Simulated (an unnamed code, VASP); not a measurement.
## Cross-check of C ((10,10) graphene nanotube bundle) between VASP and the unnamed code

Wanted: the spread between two codes on one cell, functional and k mesh. The structure shown is the start of the unnamed-code relaxation below; VASP solves that cell, so the two are compared at the walk's first step.

Calculated with the unnamed code; plane waves, with VASP 6.6.1 beside it; PBEsol.

### Step 1. Starting point

The cell holds 120 atoms: 120 C. Cell: a = 16.863 Å, b = 16.863 Å, c = 7.380 Å, α = 90.0°, β = 90.0°, γ = 120.0°. It derives from C (graphene). Graphene sheet (a = 2.46 A) rolled into an (10,10) tube of diameter 13.56 A, 3 periods, hexagonal bundle with 3.3 A between walls; (so at first; earlier steps may have moved the atoms), displaced by a Gaussian of 0.02 A. The structure's axis is c.

### Step 2. The unnamed code: relaxation, PBEsol

The unnamed code runs on its default PAW (the set named soft_2) files.

The two programs are compared at the cell with which this relaxation starts, whose forces are those of its first step.

input.yaml

```yaml
crystal:
  lattice:
    - [16.86269, 0.0, 0.0]
    - [-8.43135, 14.60352, 0.0]
    - [0.0, 0.0, 7.38]
  atoms:
    - { symbol: C, position: [0.42334, 0.04691, 0.16889] }
    - { symbol: C, position: [0.44255, 0.09719, 0.99946] }
    - { symbol: C, position: [0.45992, 0.18807, 0.00272] }
    - { symbol: C, position: [0.46497, 0.23109, 0.16428] }
    - { symbol: C, position: [0.4549, 0.31125, 0.16892] }
    - { symbol: C, position: [0.44035, 0.34439, 0.3337] }
    - { symbol: C, position: [0.40023, 0.40078, 0.00089] }
    - { symbol: C, position: [0.37404, 0.42209, 0.1667] }
    - { symbol: C, position: [0.30945, 0.45308, 0.16788] }
    - { symbol: C, position: [0.27308, 0.46197, 0.33411] }
    - { symbol: C, position: [0.18837, 0.46201, 0.00052] }
    - { symbol: C, position: [0.14328, 0.45541, 0.17059] }
    - { symbol: C, position: [0.04943, 0.42522, 0.16734] }
    - { symbol: C, position: [0.99911, 0.40118, 0.33277] }
    - { symbol: C, position: [0.90358, 0.34518, 0.33494] }
    - { symbol: C, position: [0.85606, 0.31089, 0.17078] }
    - { symbol: C, position: [0.76945, 0.23447, 0.16556] }
    - { symbol: C, position: [0.72509, 0.18838, 0.33048] }
    - { symbol: C, position: [0.65464, 0.09624, 0.3316] }
    - { symbol: C, position: [0.6238, 0.0511, 0.16305] }
    - { symbol: C, position: [0.57638, 0.95365, 0.16201] }
    - { symbol: C, position: [0.55743, 0.90187, 0.99748] }
    - { symbol: C, position: [0.53858, 0.81174, 0.33788] }
    - { symbol: C, position: [0.53574, 0.76764, 0.16743] }
    - { symbol: C, position: [0.54729, 0.69006, 0.16804] }
    - { symbol: C, position: [0.55786, 0.65449, 0.33117] }
    - { symbol: C, position: [0.59624, 0.59724, 0.33088] }
    - { symbol: C, position: [0.62461, 0.57626, 0.17111] }
    - { symbol: C, position: [0.68762, 0.54316, 0.16635] }
    - { symbol: C, position: [0.72575, 0.53777, 0.33264] }
[... 84 atom lines left out ...]
    - { symbol: C, position: [0.09758, 0.65402, 0.00505] }
    - { symbol: C, position: [0.14345, 0.68647, 0.82899] }
    - { symbol: C, position: [0.23267, 0.76729, 0.82807] }
    - { symbol: C, position: [0.27337, 0.81324, 0.00238] }
    - { symbol: C, position: [0.3445, 0.90391, 0.66594] }
    - { symbol: C, position: [0.3744, 0.95107, 0.83474] }
kpoints:
  mp_grid: { grid: [1, 1, 2] }
hamiltonian:
  xc: pbesol
scf:
  occupations: { method: gaussian, width: 0.025 }
output:
  forces: true
relax:
  f_tol: 0.05
  max_steps: 146
  cell: {}
```

The run is started by

```console
dft run input.yaml --threads 4 --pin off --max-ram 8192MiB --backend cpu --events-out ev --progress --plain --runs-dir out
```

Numbers of over 12 decimals in the logs are rounded to 6 here.

What it wrote:

```text
Engine: dft, aarch64-unknown-linux-gnu
Pseudopotentials: kind: paw
Pseudopotential: C, paw, valence charge 4, recommended cutoff 420 eV (normal), C.paw
Functional definition: PBEsol
  exchange = pbesol_x
  correlation = pbesol_c
Crystal: 120 atoms, lattice volume = 1817.359 Å³
Basis set: ecut = 420 eV, 35701 PW (Γ), exchange–correlation on 240×240×100 points (8 copies of the dense FFT grid, shifted against one another)
Bands: 360, of which v1, the nominal top of the filled ones, is band 240 counted from 1 (239 counted from 0)
Symmetry: 1 space group operations
Space group: P1 (ITA 1), of the structure as read, at distance tolerance 1.2e-4 Å
k-points: 2
Non-local potential: C, projectors of the file, l = 0: 2, l = 1: 2, l = 2: 1
PAW form: soft (Blöchl's): semilocal exchange-correlation on the pseudo side does not see the compensation charge
PAW frozen core: C, regenerated for the run's functional, and the local potential with it (the file was generated under x = pbe(κ = 0.804, μ = 0.219515), c = pbe(β = 0.066725))
PAW one-centre angular grid: C, 110 points (default); XC on 64 Gauss nodes
Initial density: superposition of atomic densities (neutral atoms: chi_scale 0, normalization atom), corrected by the library's trained network
Initial wavefunctions: pseudopotential atomic-orbital guess
Functional: x = pbesol(κ = 0.804, μ = 0.123457), c = pbesol(β = 0.046)
SCF iter   1: F=—  HF=-29593.469761 eV  |F-HF|=—  |Δ(HF+E_count)|=         —  Δρ=3.98e-3  dr2=5.84e-1  ethr=1.77e-3  ⟨swp⟩=7.0  Hψ=3535  notcnv=0  defer=193
preconditioner: auto → Resta (q_TF=auto, 2.185 Å⁻¹)  ε∞=2.6  [insulator: Δε(μ)=0.253 eV  Ē_g=15.156 eV  σ=0.025 eV  W_gap=1.00  n_scr=334 (ndim 8)  ℏωp=19.1 eV  f_vac=0.404  D(μ)=0.00/eV (n_scr^D=0)  ε∞_Penn≈2.6  vacuum switching on, ρ_ref=1.7e-2 e/Å³]
SCF iter   2: F=—  HF=-29593.410208 eV  |F-HF|=—  |Δ(HF+E_count)|=   5.96e-2  Δρ=1.80e-3  dr2=9.04e-2  ethr=1.22e-4  ⟨swp⟩=2.0  Hψ=1013  notcnv=0  defer=228
SCF iter   3: F=—  HF=-29593.432920 eV  |F-HF|=—  |Δ(HF+E_count)|=   2.27e-2  Δρ=1.02e-3  dr2=9.58e-2  ethr=1.88e-5  ⟨swp⟩=2.0  Hψ=857  notcnv=0  defer=228
SCF iter   4: F=—  HF=-29593.428075 eV  |F-HF|=—  |Δ(HF+E_count)|=   4.85e-3  Δρ=5.33e-4  dr2=9.11e-3  ethr=1.88e-5  ⟨swp⟩=2.0  Hψ=592  notcnv=0  defer=228
SCF iter   5: F=—  HF=-29593.432217 eV  |F-HF|=—  |Δ(HF+E_count)|=   4.14e-3  Δρ=2.13e-4  dr2=9.61e-4  ethr=1.90e-6  ⟨swp⟩=2.0  Hψ=854  notcnv=0  defer=228
SCF iter   6: F=—  HF=-29593.433809 eV  |F-HF|=—  |Δ(HF+E_count)|=   1.59e-3  Δρ=5.74e-5  dr2=2.68e-4  ethr=2.00e-7  ⟨swp⟩=2.0  Hψ=903  notcnv=0  defer=228
SCF iter   7: F=—  HF=-29593.433781 eV  |F-HF|=—  |Δ(HF+E_count)|=   2.72e-5  Δρ=4.16e-5  dr2=1.02e-4  ethr=5.58e-8  ⟨swp⟩=2.0  Hψ=674  notcnv=0  defer=228
SCF iter   8: F=—  HF=-29593.433838 eV  |F-HF|=—  |Δ(HF+E_count)|=   5.65e-5  Δρ=2.49e-5  dr2=2.01e-5  ethr=2.12e-8  ⟨swp⟩=3.0  Hψ=782  notcnv=0  defer=228
SCF iter   9: F=—  HF=-29593.431164 eV  |F-HF|=—  |Δ(HF+E_count)|=   2.67e-3  Δρ=8.48e-6  dr2=1.67e-6  ethr=4.18e-9  ⟨swp⟩=2.0  Hψ=839  notcnv=0  defer=228
SCF iter  10: F=—  HF=-29593.431165 eV  |F-HF|=—  |Δ(HF+E_count)|=   1.65e-6  Δρ=2.90e-6  dr2=1.98e-7  ethr=3.48e-10  ⟨swp⟩=2.0  Hψ=899  notcnv=0  defer=228
SCF iter  11: F=-29593.431165 eV  HF=-29593.431165 eV  |F-HF|=2.37e-8  |Δ(HF+E_count)|=   4.79e-8  Δρ=1.37e-6  dr2=5.84e-8  ethr=2.08e-11  ⟨swp⟩=4.0  Hψ=1957  notcnv=0
SCF 1 converged in 11 iterations: F = -29593.431165 eV  dr2 = 5.84e-8
  greatest PAW one-centre occupation: 0.685 electrons in one spin orbital (limit 2), on the C atom at site 101 (counted from 0), in its partial waves of l = 0
relax step   1: F+E_penalty+E_count = -29593.43116520 eV  Δ(F+E_penalty+E_count) = +0.000e0 eV  max|allowed force component| = 4.616e0 eV/Å  Δτ_max = 0.0000 Å  P = +0.931 GPa  Ω = 1817.359 Å³  (11 SCF iters, dr2 threshold 1.00e-7 eV, accepted)
Crystal: 120 atoms, lattice volume = 1858.648 Å³
Basis set: ecut = 420 eV, 36303 PW (Γ), exchange–correlation on 240×240×100 points (8 copies of the dense FFT grid, shifted against one another)
Initial density: handed on by an earlier stage of this run
Initial wavefunctions: those handed on with the density
iter 1 solved again at ethr=1.41e-3 eV; its pass at ethr=3.10e-3 eV (dr2=6.74e0 eV) is discarded
SCF iter   1: F=—  HF=-29598.214789 eV  |F-HF|=—  |Δ(HF+E_count)|=         —  Δρ=2.18e-2  dr2=6.99e0  ethr=1.41e-3  ⟨swp⟩=6.5  Hψ=3800  notcnv=0
preconditioner: auto → Resta (q_TF=auto, 2.177 Å⁻¹)  ε∞=2.6  [insulator: Δε(μ)=0.230 eV  Ē_g=14.737 eV  σ=0.025 eV  W_gap=1.00  n_scr=334 (ndim 8)  ℏωp=18.9 eV  f_vac=0.415  D(μ)=0.00/eV (n_scr^D=0)  ε∞_Penn≈2.6  vacuum switching on, ρ_ref=1.6e-2 e/Å³]
SCF iter   2: F=—  HF=-29596.233047 eV  |F-HF|=—  |Δ(HF+E_count)|=    1.98e0  Δρ=8.93e-3  dr2=7.43e-1  ethr=1.41e-3  ⟨swp⟩=2.0  Hψ=1611  notcnv=0  defer=111
[...]
- { symbol: C, position: [1.004493, 0.401313, 0.333122] }
    - { symbol: C, position: [0.909500, 0.346035, 0.332994] }
    - { symbol: C, position: [0.862641, 0.312232, 0.166262] }
    - { symbol: C, position: [0.774042, 0.234458, 0.166137] }
    - { symbol: C, position: [0.732810, 0.190907, 0.332748] }
    - { symbol: C, position: [0.660043, 0.098056, 0.332656] }
    - { symbol: C, position: [0.628933, 0.049243, 0.165950] }
    - { symbol: C, position: [0.579871, 0.951133, 0.165890] }
    - { symbol: C, position: [0.562160, 0.902317, 0.999205] }
    - { symbol: C, position: [0.542033, 0.809448, 0.332529] }
    - { symbol: C, position: [0.539684, 0.765880, 0.165867] }
    - { symbol: C, position: [0.550428, 0.688050, 0.165901] }
    - { symbol: C, position: [0.563434, 0.654206, 0.332596] }
    - { symbol: C, position: [0.603058, 0.598838, 0.332672] }
    - { symbol: C, position: [0.629282, 0.577374, 0.166049] }
    - { symbol: C, position: [0.692557, 0.548233, 0.166152] }
    - { symbol: C, position: [0.729394, 0.540792, 0.332875] }
    - { symbol: C, position: [0.810886, 0.540734, 0.332997] }
    - { symbol: C, position: [0.855143, 0.548119, 0.166395] }
    - { symbol: C, position: [0.947533, 0.577161, 0.166526] }
    - { symbol: C, position: [0.995216, 0.598576, 0.333261] }
    - { symbol: C, position: [0.090210, 0.653841, 0.333388] }
    - { symbol: C, position: [0.137072, 0.687634, 0.166786] }
    - { symbol: C, position: [0.225676, 0.765401, 0.166906] }
[...]
- { symbol: C, position: [0.947533, 0.577162, 0.833193] }
    - { symbol: C, position: [-0.00478308, 0.598575, 0.999927] }
    - { symbol: C, position: [0.090211, 0.653839, 5.4528020573350915e-5] }
    - { symbol: C, position: [0.137071, 0.687637, 0.833452] }
    - { symbol: C, position: [0.225676, 0.765401, 0.833572] }
    - { symbol: C, position: [0.266911, 0.808950, 0.000294933] }
    - { symbol: C, position: [0.339688, 0.901796, 0.667049] }
    - { symbol: C, position: [0.370799, 0.950610, 0.833753] }
```

Wall time 4.8 min (4 threads of Arm Neoverse V2, shared host); peak memory 6.2 GiB.

### Step 3. VASP: single point, PBEsol, start cell

The same cell, functional, mesh and smearing now go to VASP, with its own data sets.

Lines of VASP's logs that name or quote its potential files are left out.

INCAR

```
SYSTEM = C
PREC = Accurate
ENCUT = 520
EDIFF = 1E-06
NELM = 120
ISMEAR = 0
SIGMA = 0.025
LREAL = Auto
ALGO = Normal
GGA = PS
NBANDS = 336
LORBIT = 11
LWAVE = .FALSE.
LCHARG = .FALSE.
ISIF = 2
LASPH = .TRUE.
GGA_COMPAT = .FALSE.
EFERMI = MIDGAP
KPAR = 2
NCORE = 2
```

POSCAR

```
C
1.0
   16.8626900000      0.0000000000      0.0000000000
   -8.4313500000     14.6035200000      0.0000000000
    0.0000000000      0.0000000000      7.3800000000
C
120
Direct
    0.4233395056      0.0469133469      0.1688888889
    0.4425470436      0.0971888969      0.9994579946
    0.4599202872      0.1880710952      0.0027235772
    0.4649664336      0.2310881212      0.1642818428
    0.4548996252      0.3112468775      0.1689159892
    0.4403490200      0.3443895718      0.3336991870
    0.4002277915      0.4007800859      0.0008943089
    0.3740381079      0.4220900167      0.1666937669
    0.3094522589      0.4530825445      0.1678861789
    0.2730784715      0.4619708125      0.3341056911
    0.1883735051      0.4620118985      0.0005149051
    0.1432824436      0.4554107503      0.1705962060
    0.0494270832      0.4252193992      0.1673441734
    0.9991090277      0.4011772504      0.3327642276
    0.9035811337      0.3451770532      0.3349457995
    0.8560632460      0.3108907989      0.1707859079
    0.7694505412      0.2344708673      0.1655555556
    0.7250913885      0.1883792401      0.3304742547
    0.6546410112      0.0962370716      0.3315989160
    0.6237983954      0.0510972697      0.1630487805
    0.5763807483      0.9536467920      0.1620054201
    0.5574315334      0.9018716036      0.9974796748
    0.5385787427      0.8117426483      0.3378861789
    0.5357398435      0.7676368437      0.1674254743
    0.5472872055      0.6900596568      0.1680352304
    0.5578622760      0.6544928894      0.3311653117
    0.5962415158      0.5972395696      0.3308807588
    0.6246118290      0.5762583268      0.1711111111
    0.6876212750      0.5431567184      0.1663550136
    0.7257505719      0.5377676067      0.3326422764
[... 84 atom lines left out ...]
    0.0975808073      0.6540204006      0.0050542005
    0.1434516865      0.6864714808      0.8289837398
    0.2326716802      0.7672876128      0.8280758808
    0.2733686236      0.8132422868      0.0023848238
    0.3445002067      0.9039122075      0.6659349593
    0.3744018007      0.9510720703      0.8347425474
```

KPOINTS

```
Automatic mesh
0
Gamma
1 1 2
0 0 0
```

Potentials, in the order of the species: C (PBE family, release 64).

The run is started by

```console
mpirun -np 16 vasp_std
```

What it wrote:

```text
[banner, memory and clock lines left out]
running   16 mpi-ranks, on    1 nodes
[...]
|                                                                             |
|               ----> ADVICE to this user running VASP <----                  |
|                                                                             |
|     You enforced a specific xc type in the INCAR file but a different       |
|     [... a line on the potential file left out ...]
|     I HOPE YOU KNOW WHAT YOU ARE DOING!                                     |
|                                                                             |

 LDA part: xc-table for (Slater+PW92), standard interpolation
 POSCAR, INCAR and KPOINTS ok, starting setup
[...]
entering main loop
       N       E                     dE             d eps       ncg     rms          rms(c)
DAV:   1     0.298020013838E+04    0.29802E+04   -0.22291E+05  1344   0.125E+03
DAV:   2    -0.834580743588E+03   -0.38148E+04   -0.36290E+04  1776   0.299E+02
DAV:   3    -0.121321548142E+04   -0.37863E+03   -0.37408E+03  1624   0.926E+01
DAV:   4    -0.122419628594E+04   -0.10981E+02   -0.10931E+02  1760   0.177E+01
[...]
DAV:  19    -0.114799621622E+04   -0.35166E-04   -0.70220E-07  1112   0.127E-03    0.824E-04
DAV:  20    -0.114799622954E+04   -0.13318E-04   -0.52157E-07   960   0.921E-04    0.495E-04
DAV:  21    -0.114799623012E+04   -0.57367E-06   -0.65166E-08   992   0.456E-04
   1 F= -.11479962E+04 E0= -.11479962E+04  d E =-.280623E-12
```

OUTCAR, selected parts (step 3):

```text
  FREE ENERGIE OF THE ION-ELECTRON SYSTEM (eV)
  ---------------------------------------------------
  free  energy   TOTEN  =     -1147.9962301160 eV

  energy  without entropy=    -1147.9962301160  energy(sigma->0) =    -1147.99623012
```

The run ends at a pressure of 1.31 GPa, with forces up to 5.0 eV/Å.

### Step 4. Differences

Known differences besides the potentials themselves: the cutoff is 420 eV in the unnamed code and 520 eV in VASP (PREC = Accurate, projectors in real space); the unnamed code makes its cores anew for this functional, VASP keeps those of its PBE data sets. Total energies have different zeros and are not compared.

Forces on 10 of the 120 atoms, those with the largest forces and the largest differences (eV/Å; atoms numbered as in POSCAR):

| atom | unnamed code x, y, z | VASP x, y, z |
| --- | --- | --- |
| C49 | 2.439, -0.021, -3.274 | 2.444, -0.013, -3.278 |
| C61 | -0.240, 0.675, -3.577 | -0.247, 0.676, -3.580 |
| C62 | -0.519, 2.889, -0.912 | -0.534, 2.912, -0.921 |
| C81 | 0.128, -3.323, -2.255 | 0.142, -3.339, -2.255 |
| C107 | -1.510, 1.224, 4.616 | -1.518, 1.217, 4.636 |
| C108 | 3.768, -1.028, -1.892 | 3.780, -1.045, -1.906 |
| C112 | -3.346, -0.821, 0.581 | -3.363, -0.832, 0.574 |
| C113 | 2.361, 0.770, -2.443 | 2.380, 0.759, -2.456 |
| C115 | -0.962, -0.784, -4.077 | -0.948, -0.784, -4.085 |
| C116 | 0.671, 1.165, 2.736 | 0.683, 1.154, 2.755 |

The forces differ by 8.7 meV/Å r.m.s., which is 0.7 % of the r.m.s. force of 1.236 eV/Å (both taken over all components). Where the cell holds vacuum, a pressure given here is an average over it and none of the material.

### Step 5. What came out

```
r.m.s. force difference (single point, PBEsol, start cell) : 0.70 % of the r.m.s. force
```

What this shows: The r.m.s. force difference is 0.70 % of the r.m.s. force (single point, PBEsol, start cell), within the 3 % picked in this series as the mark of a large difference. VASP runs on this material, other cells and data sets included, that failed, so that no pair exists: single point, PBEsol (timeout). Such differences can come from data sets, numerical settings and the points named under the comparisons, not from the functional's error against experiment.

[Lines on the potential files, build, host, timing and source positions are cut from VASP's logs without a mark.]

[Logs are printed without paths, hosts, clocks, repeated set-up lines and the standing remarks that a program may print on its own settings, such as how far it seeks lower states.]

[Hosts, paths, dates, database ids (printed as entryN), source tags and the programs' standing remarks are cut or masked in the printed files.]

[VASP runs that did not converge can be left out without a line of their own.]
